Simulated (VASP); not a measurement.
Method: PBE GGA, VASP's PBE PAW potentials (set 64) (plane waves; VASP 6.6.1).

The input files of a VASP run:

KPOINTS:
```
K-points
0
G
  5 3 1
0 0 0
```

File POSCAR:
```
KCl(110) slab
1
    4.5122265310     0.0000000000     0.0000000000
    0.0000000000     6.3812514598     0.0000000000
    0.0000000000     0.0000000000    33.2665159041
K Cl
8 8
Direct
  0.0000000000   0.0000000000   0.2655385291
  0.5000000000   0.5000000000   0.3278666206
  0.0000000000   0.0000000000   0.3984203454
  0.5000000000   0.5000000000   0.4659625096
  0.0000000000   0.0000000000   0.5340374904
  0.5000000000   0.5000000000   0.6015796546
  0.0000000000   0.0000000000   0.6721333794
  0.5000000000   0.5000000000   0.7344614709
  0.5000000000   0.0000000000   0.3286390398
  0.0000000000   0.5000000000   0.2636337200
  0.5000000000   0.0000000000   0.4658484812
  0.0000000000   0.5000000000   0.3985567546
  0.5000000000   0.0000000000   0.6014432454
  0.0000000000   0.5000000000   0.5341515188
  0.5000000000   0.0000000000   0.7363662800
  0.0000000000   0.5000000000   0.6713609602
```

**INCAR**
```
NELM = 100   ! most electronic steps
SIGMA = 0.05
LREAL = .FALSE.   ! projection in real space or not
LWAVE = .FALSE.
LDIPOL = .TRUE.
ENCUT = 400   ! plane-wave cut-off (eV)
DIPOL = 0.5 0.5 0.5
GGA = PE   ! PBE
SYSTEM = KCl(110) slab
IDIPOL = 3
NELMIN = 4
ISMEAR = 0   ! Gaussian
LVHAR = .TRUE.
LASPH = .TRUE.
EDIFF = 1E-6
LORBIT = 11   ! lm-projected
LCHARG = .FALSE.
ALGO = Normal   ! blocked Davidson
PREC = Normal
```

POTCAR, in this order: K_sv Cl (PBE.64 set). Program: vasp_std. Read from the step before: WAVECAR.

Task: Estimate the energy per atom (σ→0), band gap (on the k-mesh).

Result: 
| Quantity | Value |
|---|---|
| energy per atom (σ→0) | -3.348 eV/atom |
| band gap (on the k-mesh) | 4.35 eV |

**OSZICAR**
```
       N       E                     dE             d eps       ncg     rms          rms(c)
DAV:   1    -0.535729724496E+02   -0.53573E+02   -0.48992E-05   980   0.365E-02    0.783E-03
DAV:   2    -0.535729716945E+02    0.75508E-06   -0.17695E-05  1024   0.143E-02    0.368E-03
DAV:   3    -0.535729705734E+02    0.11211E-05   -0.17689E-06   752   0.514E-03    0.243E-03
DAV:   4    -0.535729696075E+02    0.96592E-06   -0.11546E-06   672   0.486E-03
   1 F= -.53572970E+02 E0= -.53572970E+02  d E =-.175596E-13
```

The cell is a thin slab with vacuum, built from KCl (rock salt): (110) face.
